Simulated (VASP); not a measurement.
Method: LDA (Ceperley-Alder, Perdew-Zunger), VASP's LDA PAW potentials (set 64) (plane waves; VASP).

VASP input:

**INCAR**
```
SIGMA = 0.1   ! width (eV)
NELM = 100   ! most electronic steps
ENCUT = 400   ! plane-wave cut-off (eV)
EDIFF = 1E-6   ! SCF stop (eV)
SYSTEM = SnTe
PREC = Accurate
ISIF = 3   ! ions, shape and volume
LWAVE = F
LREAL = F   ! projection in real space or not
EDIFFG = -0.01
ALGO = Normal
LMAXMIX = 4   ! l cut-off of mixed one-centre charges
LASPH = T
LCHARG = F
NSW = 60   ! most ionic steps
ISMEAR = 1   ! Methfessel-Paxton
IBRION = 2
```

### POSCAR
```
SnTe
1
    0.0000000000     3.5062972951     3.5062972951
    3.5062972951    -0.0000000000     3.5062972951
    3.5062972951     3.5062972951    -0.0000000000
Sn Te
1 1
Direct
  0.0000000000   0.0000000000   0.0000000000
  0.7500000000   0.7500000000   0.7500000000
```

KPOINTS:
```
Automatic
0
G
  8 8 8
0 0 0
```

POTCAR, in this order: Sn_d Te (LDA.64 set). Program: vasp_std.

Unless said otherwise, spin-orbit coupling is left out, though it shifts the bands of the heavy elements here.

Q: Estimate the energy per atom (σ→0), volume per atom, band gap (on the k-mesh).

A: 
```json
{
 "energy per atom (σ→0)": "-388.6 kJ/mol of atoms",
 "band gap (on the k-mesh)": "none (metal, semimetal or under 0.01 eV)",
 "volume_per_atom": "42.94 Å^3/atom"
}
```

### OSZICAR
```
...
       N       E                     dE             d eps       ncg     rms          rms(c)
DAV:   1    -0.805805154415E+01   -0.26183E-02   -0.56816E-02   992   0.381E+00    0.291E-01
DAV:   2    -0.805600195563E+01    0.20496E-02   -0.37091E-03   986   0.101E+00    0.122E-01
DAV:   3    -0.805553036040E+01    0.47160E-03   -0.13376E-03   998   0.558E-01    0.252E-02
DAV:   4    -0.805551027252E+01    0.20088E-04   -0.45039E-05  1104   0.623E-02    0.259E-02
DAV:   5    -0.805550195235E+01    0.83202E-05   -0.40217E-06   896   0.171E-02    0.733E-03
DAV:   6    -0.805550154477E+01    0.40758E-06   -0.92832E-07   406   0.155E-02
   2 F= -.80555015E+01 E0= -.80555307E+01  d E =-.686045E-04
```

The structure comes from a computed database's SnTe entry (F-43m); it is a hypothetical zinc-blende form, whereas real SnTe has the rock-salt structure at room temperature, so these results aren't those of the known material. This run relaxes it. Symmetry was kept, so distortions that lower it aren't found. The start is the result of an earlier pass.
